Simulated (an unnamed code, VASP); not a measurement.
# InAsCl2 (honeycomb InAs sheet capped with Cl on both sides) in two plane-wave programs

Aim: how closely do two programs agree when they are given the same cell, functional and k mesh? Of the first pair: The structure shown is the start of the unnamed-code relaxation below; VASP solves that cell, so the two are compared at the walk's first step.

Main program and level: unnamed code; plane waves, with VASP 6.6.1 beside it; PBE.

**1. The starting structure**

The cell holds 4 atoms: 1 In, 1 As and 2 Cl. Cell: a = 4.530 Å, b = 4.530 Å, c = 18.250 Å, α = 90.0°, β = 90.0°, γ = 120.0°. As first built, before any earlier steps moved the atoms or strained the cell (in the runner's words): own sheet built from covalent radii; start for a relaxation. Vacuum lies along c.

**2. The unnamed code: relaxation, PBE**

The unnamed code runs on its default PAW (the set named soft_2) files.

The two programs are compared at the cell with which this relaxation starts, whose forces are those of its first step.

input.yaml

```yaml
crystal:
  lattice:
    - [4.5298881106, -2.831e-07, 0.0]
    - [-2.2649438102, 3.9229983216, 0.0]
    - [0.0, 0.0, 18.25]
  atoms:
    - { symbol: In, position: [0.3333333333, 0.6666666667, 0.5185801767] }
    - { symbol: As, position: [0.6666666667, 0.3333333333, 0.4772133732] }
    - { symbol: Cl, position: [0.3333333333, 0.6666666667, 0.6475029442] }
    - { symbol: Cl, position: [0.6666666667, 0.3333333333, 0.3567035059] }
kpoints:
  mp_grid: { grid: [6, 6, 1] }
scf:
  occupations: { method: fermi_dirac, width: 0.05 }
  max_iter: 100
hamiltonian:
  xc: pbe
relax:
  adjacent_minimum: "off"
  f_tol: 0.01
  max_steps: 60
  cell: { fix: [c, alpha, beta] }
```

Launch:

```
> dft run input.yaml --threads 4 --pin off --max-ram 10240MiB --backend cpu --events-out ev --progress --plain --runs-dir out
```

Numbers of over 12 decimals in the logs are rounded to 6 here.

What it wrote:

```text
Engine: dft, aarch64-unknown-linux-gnu
Pseudopotentials: kind: paw
Pseudopotential: In, paw, valence charge 13, recommended cutoff 420 eV (normal), In.paw
Pseudopotential: As, paw, valence charge 15, recommended cutoff 420 eV (normal), As.paw
Pseudopotential: Cl, paw, valence charge 7, recommended cutoff 420 eV (normal), Cl.paw
Functional definition: PBE
  parameter kappa = 0.804
  parameter beta = 0.066725
  exchange = pbe_x(kappa = kappa, mu = beta*pi^2/3)
  correlation = pbe_c(beta = beta)
Crystal: 4 atoms, lattice volume = 324.316 Å³
Basis set: ecut = 420 eV, 6343 PW (Γ), exchange–correlation on 64×64×250 points (8 copies of the dense FFT grid, shifted against one another)
Bands: 26, of which v1, the nominal top of the filled ones, is band 21 counted from 1 (20 counted from 0)
Symmetry: 6 space group operations
Space group: P3m1 (ITA 156), of the structure as read, at distance tolerance 6.9e-5 Å
k-points: 7 of 36 (time reversal used)
Non-local potential: In, projectors of the file, l = 0: 2, l = 1: 2, l = 2: 2, l = 3: 2
Non-local potential: As, projectors of the file, l = 0: 2, l = 1: 2, l = 2: 3, l = 3: 1
Non-local potential: Cl, projectors of the file, l = 0: 2, l = 1: 2, l = 2: 2
PAW form: soft (Blöchl's): semilocal exchange-correlation on the pseudo side does not see the compensation charge
PAW one-centre angular grid: In, 590 points (default); XC on 64 Gauss nodes
PAW one-centre angular grid: As, 590 points (default); XC on 64 Gauss nodes
PAW one-centre angular grid: Cl, 110 points (default); XC on 64 Gauss nodes
Initial density: superposition of atomic densities (neutral atoms: chi_scale 0, normalization atom), corrected by the library's trained network
Initial wavefunctions: pseudopotential atomic-orbital guess
Functional: x = pbe(κ = 0.804, μ = 0.219515), c = pbe(β = 0.066725)
SCF iter   1: F=—  HF=-12615.135275 eV  |F-HF|=—  |Δ(HF+E_count)|=         —  Δρ=1.66e-3  dr2=2.04e-2  ethr=1.77e-3  ⟨swp⟩=7.1  Hψ=966  notcnv=0
preconditioner: auto → Resta (q_TF=auto, 1.941 Å⁻¹)  ε∞=1.9  [insulator: Δε(μ)=0.396 eV  Ē_g=12.412 eV  σ=0.050 eV  W_gap=0.96  n_scr=52 (ndim 8)  ℏωp=11.7 eV  f_vac=0.597  D(μ)=0.06/eV (n_scr^D=0)  ε∞_Penn≈1.9  vacuum switching on, ρ_ref=1.1e-2 e/Å³]
SCF iter   2: F=—  HF=-12615.132211 eV  |F-HF|=—  |Δ(HF+E_count)|=   3.06e-3  Δρ=7.26e-4  dr2=2.16e-3  ethr=4.85e-5  ⟨swp⟩=2.1  Hψ=316  notcnv=0  defer=6
SCF iter   3: F=—  HF=-12615.132157 eV  |F-HF|=—  |Δ(HF+E_count)|=   5.50e-5  Δρ=3.29e-4  dr2=4.13e-4  ethr=5.15e-6  ⟨swp⟩=2.0  Hψ=233  notcnv=0  defer=6
SCF iter   4: F=—  HF=-12615.132343 eV  |F-HF|=—  |Δ(HF+E_count)|=   1.86e-4  Δρ=1.44e-4  dr2=7.89e-5  ethr=9.84e-7  ⟨swp⟩=2.9  Hψ=330  notcnv=0  defer=6
SCF iter   5: F=—  HF=-12615.132420 eV  |F-HF|=—  |Δ(HF+E_count)|=   7.67e-5  Δρ=3.39e-5  dr2=7.90e-6  ethr=1.88e-7  ⟨swp⟩=2.7  Hψ=317  notcnv=0  defer=6
SCF iter   6: F=—  HF=-12615.132423 eV  |F-HF|=—  |Δ(HF+E_count)|=   3.36e-6  Δρ=1.33e-5  dr2=1.08e-6  ethr=1.88e-8  ⟨swp⟩=2.1  Hψ=246  notcnv=0  defer=6
SCF iter   7: F=-12615.132424 eV  HF=-12615.132423 eV  |F-HF|=1.42e-7  |Δ(HF+E_count)|=   3.91e-7  Δρ=4.49e-6  dr2=6.99e-8  ethr=2.38e-10  ⟨swp⟩=3.9  Hψ=741  notcnv=0
SCF 1 converged in 7 iterations: F = -12615.132424 eV  dr2 = 6.99e-8
  greatest PAW one-centre occupation: 0.999 electrons in one spin orbital (limit 2), on the As atom at site 1 (counted from 0), in its partial waves of l = 2
relax step   1: F+E_penalty+E_count = -12615.13242362 eV  Δ(F+E_penalty+E_count) = +0.000e0 eV  max|allowed force component| = 1.866e-2 eV/Å  Δτ_max = 0.0000 Å  P = -0.020 GPa  Ω = 324.316 Å³  fix = [c, alpha, beta]  reactions: c +0.008 GPa  (7 SCF iters, dr2 threshold 1.00e-7 eV, accepted)
[...]
relax step   2: F+E_penalty+E_count = -12615.13254809 eV  Δ(F+E_penalty+E_count) = -1.245e-4 eV  max|allowed force component| = 7.185e-3 eV/Å  Δτ_max = 0.0009 Å  P = -0.007 GPa  Ω = 323.658 Å³  energy of the carried Pulay correction = +2.820e-5 eV  fix = [c, alpha, beta]  reactions: c -0.003 GPa  (5 SCF iters, dr2 threshold 2.18e-8 eV, accepted)
[...]
relax step   3: F+E_penalty+E_count = -12615.13252130 eV  Δ(F+E_penalty+E_count) = +2.679e-5 eV  max|allowed force component| = 7.126e-3 eV/Å  Δτ_max = 0.0000 Å  P = -0.007 GPa  Ω = 323.658 Å³  fix = [c, alpha, beta]  reactions: c -0.003 GPa  stress off target by 9.37e-3 GPa on what of the cell is left free  SCF on the basis re-selected at this cell (its energy is not comparable with the rows above)  (5 SCF iters)
basis re-selected at this cell: Δ(F+E_penalty+E_count) = +2.679e-5 eV, ΔP = -0.000 GPa vs the last step (what re-selecting the basis moved, of the pressure what is left beyond the Pulay correction that the steps carried, after the strain that the cell walked since its last selection, with what the two solves' SCF thresholds leave and, on support functions, any second-order correction that the steps lacked; it is no m [...]
SCF converged after 5 iterations
Free energy (F): -12615.132521 eV
Harris-Foulkes:  -12615.132521 eV  (|F-HF|=1.09e-11)
Internal energy: -12615.131895 eV  (E = F + TS)
E sigma→0 (E₀):  -12615.132208 eV
Entropy (-TS):   -0.000626 eV (-0.157 meV/atom)
Fermi energy:    -2.714051 eV
--- Per-component energies (eV) ---
  E_band       = -734.025302
  E_kinetic    = 664.654441
  E_local      = -17573.923544  (includes V_loc(G=0)·N_el)
  E_nonlocal   = -245.358023
  E_hartree    = 8453.048953
  E_xc         = -506.028504
  E_vxc        = -418.819427  (∫ρ·V_xc dr)
  E_paw        = -7309.649356  (= ΣΔE_a)
  E_vpaw       = -66.676739  (= ΣTr[D̂ρ^β])
  E_aug_tail   = 0.000214  (compensation charges beyond the density's cutoff)
  E_ewald      = 3902.123924
  E_smearing   = -0.000626  (= −TS)
  E_closure    = -0.000000  (closes the sum)
  Σ components = -12615.132521   (vs F -12615.132521, Δ=0.00e0)
--- Forces (eV/Å), atoms counted from 1 ---
  atom   1  In     0.00000000    -0.00000000     0.00712641
  atom   2  As    -0.00000000     0.00000000    -0.00302067
  atom   3  Cl     0.00000000    -0.00000000    -0.00205903
  atom   4  Cl     0.00000000    -0.00000000    -0.00204591
  max |Σ_I F_I| component: 8.06e-7 eV/Å
--- Stress (GPa, compression-positive) ---
       -0.009367      -0.000000       0.000000
        0.000000      -0.009367      -0.000000
        0.000000      -0.000000      -0.003313
  P = ⅓ Tr σ = -0.0073 GPa (-0.073 kbar)
--- Relaxed structure (2 steps of the walk, 2 accepted, 1 SCFs on fresh bases) ---
  F+E_penalty+E_count = -12615.13252130 eV   max|allowed force component| = 7.126e-3 eV/Å   (the final SCF, on the basis selected at the relaxed cell)
  cell:  # Å, volume = 323.6576 Å³
    - [4.525287, -2.827710620133334e-7, 0]
    - [-2.262643, 3.919014, 0]
    - [0, 0, 18.25]
  atoms:
    - { symbol: In, position: [0.333333, 0.666667, 0.518532] }
    - { symbol: As, position: [0.666667, 0.333333, 0.477225] }
    - { symbol: Cl, position: [0.333333, 0.666667, 0.647524] }
    - { symbol: Cl, position: [0.666667, 0.333333, 0.356718] }
```

Run time: 3.4 s. Hardware: 4 threads of Arm Neoverse V2, shared host; peak memory 0.58 GiB.

**3. VASP: single point, PBE, start cell, pair 1**

The same cell, functional, mesh and smearing now go to VASP, with its own data sets.

Lines of VASP's logs that name or quote its potential files are left out.

INCAR

```
SYSTEM = InAsCl2
PREC = Accurate
ENCUT = 400
EDIFF = 1E-06
NELM = 120
ISMEAR = -1
SIGMA = 0.05
LREAL = .FALSE.
ALGO = Normal
GGA = PE
NBANDS = 22
LORBIT = 11
LWAVE = .FALSE.
LCHARG = .FALSE.
ISIF = 2
LASPH = .TRUE.
GGA_COMPAT = .FALSE.
EFERMI = MIDGAP
```

POSCAR

```
InAsCl2
1.0
    4.5298880000      0.0000000000      0.0000000000
   -2.2649440000      3.9229980000      0.0000000000
    0.0000000000      0.0000000000     18.2500000000
In As Cl
1 1 2
Direct
    0.3333333333      0.6666666667      0.5185801644
    0.6666666667      0.3333333333      0.4772133699
    0.3333333333      0.6666666667      0.6475029589
    0.6666666667      0.3333333333      0.3567035068
```

KPOINTS

```
Automatic mesh
0
Gamma
6 6 1
0 0 0
```

Potentials, in the order of the species: In_d, As and Cl (PBE family, release 64).

Launch:

```
> mpirun -np 1 vasp_std
```

What it wrote:

```text
[banner, memory and clock lines left out]
running    1 mpi-ranks, on    1 nodes
 distrk:  each k-point on    1 cores,    1 groups
 distr:  one band on    1 cores,    1 groups

 POSCAR found type information on POSCAR InAsCl
 POSCAR found :  3 types and       4 ions
 LDA part: xc-table for (Slater+PW92), standard interpolation
 POSCAR, INCAR and KPOINTS ok, starting setup
 FFT: planning ... GRIDC
 FFT: planning ... GRID_SOFT
 FFT: planning ... GRID
 WAVECAR not read
 entering main loop
       N       E                     dE             d eps       ncg     rms          rms(c)
DAV:   1     0.241108377296E+03    0.24111E+03   -0.10792E+04   332   0.932E+02
DAV:   2     0.194543352655E+02   -0.22165E+03   -0.21355E+03   420   0.239E+02
DAV:   3    -0.123504621599E+02   -0.31805E+02   -0.31375E+02   368   0.102E+02
DAV:   4    -0.136981573934E+02   -0.13477E+01   -0.13431E+01   392   0.298E+01
DAV:   5    -0.137333695079E+02   -0.35212E-01   -0.35188E-01   398   0.405E+00    0.779E+00
DAV:   6    -0.131392857004E+02    0.59408E+00   -0.76368E-01   504   0.126E+01    0.531E+00
DAV:   7    -0.130651911405E+02    0.74095E-01   -0.57855E-01   476   0.100E+01    0.140E+00
DAV:   8    -0.130568675644E+02    0.83236E-02   -0.16238E-01   468   0.503E+00    0.650E-01
DAV:   9    -0.130568924175E+02   -0.24853E-04   -0.15886E-02   404   0.920E-01    0.380E-01
DAV:  10    -0.130566613763E+02    0.23104E-03   -0.28828E-03   474   0.898E-01    0.188E-01
DAV:  11    -0.130574706331E+02   -0.80926E-03   -0.23400E-03   428   0.387E-01    0.555E-02
DAV:  12    -0.130577813308E+02   -0.31070E-03   -0.15738E-04   482   0.108E-01    0.407E-02
DAV:  13    -0.130582371340E+02   -0.45580E-03   -0.16754E-04   344   0.121E-01    0.276E-02
DAV:  14    -0.130583799281E+02   -0.14279E-03   -0.53303E-05   456   0.385E-02    0.102E-02
DAV:  15    -0.130585152139E+02   -0.13529E-03   -0.15199E-05   352   0.323E-02    0.546E-03
DAV:  16    -0.130587005398E+02   -0.18533E-03   -0.26085E-05   344   0.242E-02    0.380E-03
DAV:  17    -0.130587541037E+02   -0.53564E-04   -0.49167E-06   326   0.884E-03    0.318E-03
DAV:  18    -0.130587888791E+02   -0.34775E-04   -0.24156E-06   282   0.634E-03    0.134E-03
DAV:  19    -0.130588039091E+02   -0.15030E-04   -0.13748E-06   312   0.477E-03    0.141E-03
DAV:  20    -0.130588064400E+02   -0.25308E-05   -0.83667E-08   268   0.163E-03    0.999E-04
DAV:  21    -0.130588099368E+02   -0.34968E-05   -0.16605E-07   232   0.173E-03    0.743E-04
DAV:  22    -0.130588107672E+02   -0.83037E-06   -0.61088E-08   268   0.137E-03
   1 F= -.13058811E+02 E0= -.13058480E+02  d E =-.661332E-03
```

(Part 1 of 2 ends here.)

[Lines on the potential files, build, host, timing and source positions are cut from VASP's logs without a mark.]

[Logs are printed without paths, hosts, clocks, repeated set-up lines and the standing remarks that a program may print on its own settings, such as how far it seeks lower states.]

[Hosts, paths, dates, database ids (printed as entryN), source tags and the programs' standing remarks are cut or masked in the printed files.]

[VASP runs that did not converge can be left out without a line of their own.]
